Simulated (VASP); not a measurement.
Input of a VASP 6.6.1 run:

File INCAR:

```
SYSTEM = PmTe
PREC = Accurate
ENCUT = 520
EDIFF = 1E-6
ISMEAR = 0
SIGMA = 0.05
LREAL = .False.
LASPH = .True.
NELM = 120
ALGO = Normal
ISIF = 2
LWAVE = .False.
LCHARG = .False.
ISPIN = 2
MAGMOM = 1.86 0
LORBIT = 11
LMAXMIX = 6
GGA = PS
NBANDS = 22
```

File KPOINTS:

```
Automatic mesh
0
Gamma
  5 5 5
  0 0 0
```

Contents of POSCAR:

```
PmTe
1.0
    3.7629149800      0.0000000000      0.0000000000
    0.0000000000      3.7629149800      0.0000000000
    0.0000000000      0.0000000000      3.7629149800
Pm Te
1 1
Direct
    0.0000000000      0.0000000000      0.0000000000
    0.5000000000      0.5000000000      0.5000000000
```

Potentials or basis: VASP PAW PBE potentials, release 64 (Pm, Te).

The run is started by

```bash
$ cat potpaw_PBE.64/Pm/POTCAR potpaw_PBE.64/Te/POTCAR > POTCAR
$ mpirun -np 1 vasp_std > vasp.out
```

**Question.** Estimate the band gap on the k mesh.

**Answer.** None (metal or under the smearing width).

**Question.** Predict the pressure.

**Answer.** 3.6 GPa.

**Question.** Estimate the net moment.

**Answer.** 4.97 μB per cell.

**Question.** Predict the site moments.

**Answer.** Pm +4.54; Te -0.09 μB.

Caveat: the magnetic or orbital state may not be the lowest; the PAW data sets were made with another functional, which shifts forces and pressure a little; spin-orbit coupling is left out, which moves the levels of the heavy elements; without U or exact exchange the f levels are misplaced, which can close gaps and shift moments and volumes. The state reached can hang on the start; a lower one may exist.

Timing: the PBEsol single point behind this (2 atoms in its input) took 49 s of wall time on one MPI rank of Intel Xeon Platinum 8259CL (Skylake/Cascade Lake). The host was shared with other jobs, which can slow a run.
